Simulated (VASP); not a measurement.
```xyz
4
Lattice="3.1336 0.0000 0.0000 -1.5668 2.7138 0.0000 0.0000 0.0000 5.4122" Properties=species:S:1:pos:R:3 pbc="T T T"
Hf     1.5668     0.9046     4.0592
Hf     0.0000     1.8092     1.3531
N     -1.5668     2.7138     0.0000
N      0.0000     0.0000     2.7061
```

Level of theory: r2SCAN meta-GGA, VASP's PBE PAW potentials (set 64) (plane waves; VASP). Run with 520 eV cut-off, 13×13×7 Γ-centred mesh, tetrahedra with Blöchl corrections, potentials Hf_pv N.

Task: The job: HfN (space group P6_3/mmc), 4 atoms, r2SCAN, static run, 520 eV, 13×13×7 Γ-centred mesh. Roughly how much core time does it take on a busy server core?

Result: About 10 core-minutes (one run on a shared machine, a rough figure). It had 84 irreducible k-points, 19 bands, up to 1275 plane waves and 25 electronic steps.

The structure comes from a computed database's HfN entry (P6_3/mmc); how it stands against other phases isn't given here. It was relaxed first.
